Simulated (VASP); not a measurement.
## VASP 6.6.1 run: Cu2Te

INCAR

```
NSW = 0
ISMEAR = -5
PREC = Accurate
LASPH = .TRUE.
LWAVE = .FALSE.
NELM = 92
IBRION = -1
NBANDS = 21
GGA = CA
LREAL = .FALSE.
EDIFF = 1E-7
ISIF = 2
ENCUT = 520
SIGMA = 0.02
LCHARG = .FALSE.
```

KPOINTS

```
KPOINTS created by Atomic Simulation Environment
0
Gamma
1 1 2
0 0 0
```

POSCAR

```
Te Cu
 1.0000000000000000
    -0.0000000000000000    3.0595730700638626    3.0595730700638626
     3.0595730700638626    0.0000000000000000    3.0595730700638626
     3.0595730700638626    3.0595730700638626   -0.0000000000000000
 Te  Cu
   1   2
Cartesian
  0.0000000000000000 -0.0000000000000000  0.0000000000000000
  1.5297865350319313  1.5297865350319313  1.5297865350319313
  4.5893596050957948  4.5893596050957948  4.5893596050957948
```

The recommended LDA PAW datasets give the neutral cell 28 valence electrons.

Command

```
mpirun -np 1 vasp_std
```

Problem. How does this run end, and what does it give?

Solution. VASP stopped before the first electronic step.

Standard output (part)

```
POSCAR found type information on POSCAR TeCu
 POSCAR found :  2 types and       3 ions
 LDA part: xc-table for (Slater(with rela. corr.)+CA(PZ))
 , standard interpolation
|     Your reciprocal lattice and k-lattice belong to different lattice       |
|     classes:                                                                |
|        The reciprocal lattice is body-centered cubic,                       |
|        whereas your k-lattice is rhombohedral (trigonal).                   |
|     Results are often still useful ...                                      |
|     EEEEEEE  RRRRRR   RRRRRR   OOOOOOO  RRRRRR      ###     ###     ###     |
|     E        R     R  R     R  O     O  R     R     ###     ###     ###     |
|     E        R     R  R     R  O     O  R     R     ###     ###     ###     |
|     EEEEE    RRRRRR   RRRRRR   O     O  RRRRRR       #       #       #      |
|     E        R    R   R    R   O     O  R    R      ###     ###     ###     |
|     EEEEEEE  R     R  R     R  OOOOOOO  R     R     ###     ###     ###     |
|     IBZKPT: tetrahedron method fails for NKPT<4. NKPT = 2                   |
|       ---->  I REFUSE TO CONTINUE WITH THIS SICK JOB ... BYE!!! <----       |
```

The fault: tetrahedra on too few k points.

The VASP run behind this (3 atoms in its input) lasted 0.9 s of wall time on one MPI rank of Intel Xeon Platinum 8488C. The host was shared with other jobs, which can slow a run.
